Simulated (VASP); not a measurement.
Computed with revPBE GGA, VASP's PBE PAW potentials (set 64) (plane waves; VASP 6.6.1).

A VASP calculation is set up with these files.

KPOINTS:
```
k-points along high-symmetry lines
15
Line-mode
Reciprocal
  0.000000   0.000000   0.000000 ! GAMMA
  0.000000   0.500000   0.000000 ! X

  0.000000   0.500000   0.000000 ! X
  0.500000   0.500000   0.000000 ! M

  0.500000   0.500000   0.000000 ! M
  0.000000   0.000000   0.000000 ! GAMMA

  0.000000   0.000000   0.000000 ! GAMMA
  0.500000   0.500000   0.500000 ! R

  0.500000   0.500000   0.500000 ! R
  0.000000   0.500000   0.000000 ! X

  0.500000   0.500000   0.500000 ! R
  0.500000   0.500000   0.000000 ! M
```

POSCAR:
```
Al3Sc
1
    4.1257848010     0.0000000000    -0.0000000000
    0.0000000000     4.1257848010     0.0000000000
   -0.0000000000     0.0000000000     4.1257848010
Sc Al
1 3
Direct
  0.0000000000   0.0000000000   0.0000000000
  0.0000000000   0.5000000000   0.5000000000
  0.5000000000   0.0000000000   0.5000000000
  0.5000000000   0.5000000000   0.0000000000
```

**INCAR**
```
LREAL  =  .False.   # projection in real space or not
PREC  =  Accurate
EDIFF  =  1E-7
LMAXMIX  =  4
SIGMA  =  0.05
LORBIT  =  11   # lm-projected
ENCUT  =  520
GGA  =  RE
SYSTEM  =  Al3Sc
LWAVE  =  .False.
ALGO  =  Normal   # blocked Davidson
ICHARG  =  11   # fixed density
ISMEAR  =  0
LASPH  =  .True.   # aspherical one-centre terms
LCHARG  =  .False.
NELM  =  100   # most electronic steps
```

POTCAR, in this order: Sc_sv Al (PBE.64 set). Program: vasp_std. Read from the step before: CHGCAR.

The resulting files:

File OUTCAR:
```
 ion  position               nearest neighbor table
   1  0.000  0.000  0.000-   2 2.92   3 2.92   4 2.92   2 2.92   3 2.92   2 2.92   4 2.92   2 2.92
                             3 2.92   4 2.92   3 2.92   4 2.92
   2  0.000  0.500  0.500-   1 2.92   3 2.92   4 2.92   1 2.92   4 2.92   1 2.92   3 2.92   1 2.92
                             3 2.92   4 2.92   4 2.92   3 2.92
   3  0.500  0.000  0.500-   1 2.92   2 2.92   4 2.92   1 2.92   4 2.92   2 2.92   4 2.92   4 2.92
                             1 2.92   2 2.92   1 2.92   2 2.92
   4  0.500  0.500  0.000-   1 2.92   2 2.92   3 2.92   2 2.92   3 2.92   1 2.92   3 2.92   3 2.92
                             1 2.92   2 2.92   2 2.92   1 2.92
  LATTYP: Found a simple cubic cell.
 ALAT       =     4.1257848010
 Subroutine PRICEL returns:
 Original cell was already a primitive cell.
 Subroutine GETGRP returns: Found 48 space group operations
The static configuration has the point symmetry O_h .
The dynamic configuration has the point symmetry O_h .
 Subroutine INISYM returns: Found 48 space group operations
   k-points           NKPTS =     90   k-points in BZ     NKDIM =     90   number of bands    NBANDS=     14
   number of dos      NEDOS =    301   number of ions     NIONS =      4
   total plane-waves  NPLWV =  32768
   dimension x,y,z NGX =    32 NGY =   32 NGZ =   32
   dimension x,y,z NGXF=    64 NGYF=   64 NGZF=   64
   ions per type =               1   3
   PREC   = accura    normal or accurate (medium, high low for compatibility)
   ISTART =      0    job   : 0-new  1-cont  2-samecut
...
```

File OSZICAR:
```
       N       E                     dE             d eps       ncg     rms          rms(c)
DAV:   1     0.115161863325E+03    0.11516E+03   -0.85697E+03  2520   0.129E+03
DAV:   2    -0.111764187877E+02   -0.12634E+03   -0.12447E+03  2540   0.355E+02
DAV:   3    -0.185209297162E+02   -0.73445E+01   -0.68928E+01  3988   0.729E+01
DAV:   4    -0.186578472375E+02   -0.13692E+00   -0.13620E+00  3552   0.966E+00
DAV:   5    -0.186610532581E+02   -0.32060E-02   -0.32037E-02  3608   0.146E+00
DAV:   6    -0.186611167095E+02   -0.63451E-04   -0.63448E-04  3654   0.273E-01
DAV:   7    -0.186611183792E+02   -0.16697E-05   -0.16695E-05  3704   0.348E-02
DAV:   8    -0.186611183986E+02   -0.19381E-07   -0.19061E-07  2736   0.470E-03
   1 F= -.18661118E+02 E0= -.18660523E+02  d E =-.118990E-02
```

File OUTCAR:
```
 val. band max:        6.9107350242   @ k =   0.1429   0.1429   0.0000

 cond. band min:       6.9246600261   @ k =   0.2857   0.5000   0.0000



 k-point     1 :       0.0000    0.0000    0.0000
  band No.  band energies     occupation
      1     -42.0550      2.00000
      2     -20.6988      2.00000
      3     -20.6988      2.00000
      4     -20.6988      2.00000
      5      -2.7856      2.00000
      6       4.5287      2.00000
      7       4.5287      2.00000
      8       5.2903      2.00000
      9       5.2903      2.00000
     10       5.2903      2.00000
     11       8.3510      0.00000
     12       8.4009      0.00000
     13       8.4009      0.00000
     14       8.4009      0.00000

 k-point     2 :       0.0000    0.0357    0.0000
  band No.  band energies     occupation
      1     -42.0550      2.00000
      2     -20.6992      2.00000
      3     -20.6988      2.00000
      4     -20.6988      2.00000
      5      -2.7741      2.00000
      6       4.3734      2.00000
      7       4.5379      2.00000
      8       5.2922      2.00000
      9       5.2922      2.00000
     10       5.4125      2.00000
     11       8.3930      0.00000
     12       8.3930      0.00000
     13       8.4024      0.00000
     14       8.4046      0.00000

 k-point     3 :       0.0000    0.0714    0.0000
  band No.  band energies     occupation
      1     -42.0550      2.00000
      2     -20.7003      2.00000
      3     -20.6988      2.00000
      4     -20.6988      2.00000
      5      -2.7396      2.00000
      6       4.0472      2.00000
      7       4.5655      2.00000
      8       5.2978      2.00000
      9       5.2978      2.00000
     10       5.6442      2.00000
     11       8.3703      0.00000
     12       8.3703      0.00000
     13       8.4154      0.00000
     14       8.5503      0.00000

 k-point     4 :       0.0000    0.1071    0.0000
  band No.  band energies     occupation
      1     -42.0549      2.00000
...
```

The k-points lie only on lines and don't sample the whole zone, so this step's total energy has no physical meaning, and its Fermi level and occupations aren't those of the crystal on a full mesh. The density is held fixed, so forces and stress aren't correct either.

The compound is Al3Sc in the L1_2 structure. It is a metal: the "val. band max" and "cond. band min" in the log are only the levels next to this step's own Fermi level among the sampled k-points of the path, and the space between them is no band gap. It was relaxed first.
